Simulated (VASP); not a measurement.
## SnS (space group Cmcm): computed properties

Calculation: r2SCAN meta-GGA, VASP's PBE PAW potentials (set 64) (plane waves; VASP).

```
Property                                                                                              Result
---------------------------------------------  -------------------------------------------------------------
space group                                                                                        Cmcm (63)
cell                                           a = 4.0912 Å, b = 11.7250 Å, c = 4.0892 Å, α = β = γ = 90.00°
volume per atom                                                                                24.52 Å³/atom
band gap (over mesh and band path)                                                                   0.47 eV
smallest direct gap (over mesh and band path)                                                        1.09 eV
density                                                                                           5.11 g/cm³
```

```
SnS
1.0
    2.04562    -5.86248     0.00000
    2.04562     5.86248     0.00000
    0.00000     0.00000     4.08918
Sn S
2 2
Direct
  0.87252   0.12748   0.75000
  0.12748   0.87252   0.25000
  0.65329   0.34671   0.75000
  0.34671   0.65329   0.25000
```

Unless said otherwise, spin-orbit coupling is left out, though it shifts the bands of the heavy elements here.

The structure comes from a computed database's SnS entry (Cmcm); how it stands against other phases isn't given here. It was relaxed first. Symmetry was kept, so distortions that lower it aren't found.
